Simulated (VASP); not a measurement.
Input meant for the HSE06 screened hybrid (exact exchange on a k-mesh reduced by 3x3x1) with D3 dispersion (Becke-Johnson damping), VASP's PBE PAW potentials (set 64) (plane waves; VASP).

A VASP calculation is set up with these files.

File KPOINTS:
```
Automatic mesh
0
Gamma
12 12 1
0 0 0
```

**INCAR**
```
ISIF = 0
ISYM = 3
AEXX = 0.25
PRECFOCK = Fast
LREAL = .False.   ! projection in real space or not
LASPH = .True.   ! aspherical one-centre terms
SYSTEM = BN, 2 layers
HFSCREEN = 0.2   ! 1/Angstrom
ALGO = Normal
IVDW = 12
LWAVE = .False.
LVHAR = .True.
LHFCALC = .True.
ISMEAR = 0
NKREDY = 3
EDIFF = 1E-5   ! SCF stop (eV)
GGA = PE
SYMPREC = 1E-4
NELM = 50   ! most electronic steps
SIGMA = 0.05
PREC = Normal
ENCUT = 500   ! plane-wave cut-off (eV)
NKREDX = 3
LCHARG = .False.
NELMIN = 4
```

### POSCAR
```
BN, 2 layers
1
    2.5083506748     0.0000000000     0.0000000000
   -1.2541753374     2.1722957993    -0.0000000000
    0.0000000000    -0.0000000000    19.2630032663
B N
2 2
Direct
  0.6666670000   0.3333330000   0.4139107458
  0.3333330000   0.6666670000   0.5860892542
  0.3333330000   0.6666670000   0.4137982148
  0.6666670000   0.3333330000   0.5862017852
```

POTCAR, in this order: B N (PBE.64 set). Program: vasp_std. Read from the step before: WAVECAR.

Output of the run:

File stdout:
```
 POSCAR found type information on POSCAR B N
 POSCAR found :  2 types and       4 ions
 Reading from existing POTCAR
 Reading from existing POTCAR

 -----------------------------------------------------------------------------
|                                                                             |
|     EEEEEEE  RRRRRR   RRRRRR   OOOOOOO  RRRRRR      ###     ###     ###     |
|     E        R     R  R     R  O     O  R     R     ###     ###     ###     |
|     E        R     R  R     R  O     O  R     R     ###     ###     ###     |
|     EEEEE    RRRRRR   RRRRRR   O     O  RRRRRR       #       #       #      |
|     E        R   R    R   R    O     O  R   R                               |
|     E        R    R   R    R   O     O  R    R      ###     ###     ###     |
|     EEEEEEE  R     R  R     R  OOOOOOO  R     R     ###     ###     ###     |
|                                                                             |
|     Unsupported xc functional, please specify VDW_S6, VDW_S8, VDW_A1        |
|     and VDW_A2 in the INCAR file.                                           |
|                                                                             |
|       ---->  I REFUSE TO CONTINUE WITH THIS SICK JOB ... BYE!!! <----       |
|                                                                             |
 -----------------------------------------------------------------------------
```

VASP stops with an error: Unsupported xc functional, please specify VDW_S6, VDW_S8, VDW_A1 and VDW_A2 in the INCAR file. ----> I REFUSE TO CONTINUE WITH THIS SICK JOB ... BYE!!! <----

The run stopped before any electronic step, so it gives no energy or gap. The input asks for exact exchange on a reduced mesh (NKREDX, NKREDY).

The cell is a sheet with vacuum, built from BN (hex).
